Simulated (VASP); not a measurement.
A convergence study with VASP on GeTe (space group R3m): a few settings are varied, all else stays as given below, so the limit is that of these other settings.

```
CELL_PARAMETERS angstrom
      2.10078     1.21288     3.69006
     -2.10078     1.21288     3.69006
      0.00000    -2.42577     3.69006
ATOMIC_POSITIONS crystal
  Ge 0.99675 0.99675 0.99675
  Te 0.52878 0.52878 0.52878
```

Method: PBE GGA, VASP's PBE PAW potentials (set 64) (plane waves; VASP 6.6.1). The last row used: 300 eV cut-off, 7×7×7 Γ-centred mesh, Fermi-Dirac smearing of 0.050 eV, potentials Ge_d Te.

```json
[
 {"setting": "NBANDS = 10", "pressure (GPa)": "-0.52", "irreducible k-points": "44"},
 {"setting": "NBANDS = 11", "pressure (GPa)": "-0.52", "irreducible k-points": "44"},
 {"setting": "NBANDS = 12", "pressure (GPa)": "-0.52", "irreducible k-points": "44"},
 {"setting": "NBANDS = 13", "pressure (GPa)": "-0.52", "irreducible k-points": "44"},
 {"setting": "NBANDS = 14", "pressure (GPa)": "-0.53", "irreducible k-points": "44"},
 {"setting": "NBANDS = 16", "pressure (GPa)": "-0.53", "irreducible k-points": "44"},
 {"setting": "NBANDS = 20", "pressure (GPa)": "-0.52", "irreducible k-points": "44"},
 {"setting": "NBANDS = 26", "pressure (GPa)": "-0.52", "irreducible k-points": "44"},
 {"setting": "NBANDS = 42", "pressure (GPa)": "-0.52", "irreducible k-points": "44"}
]
```

VASP warned of too few bands at NBANDS = 10.

Left out are rungs that failed or repeat a setting and relaxations that didn't move; long series are thinned to 24 rows.

The structure comes from a computed database's GeTe entry (space group no. 160); how it stands against other phases isn't given here. The cell was not relaxed at this level. At NBANDS = 10 the warning arises because the highest band is occupied; the pressure there is the same as with 42 bands.
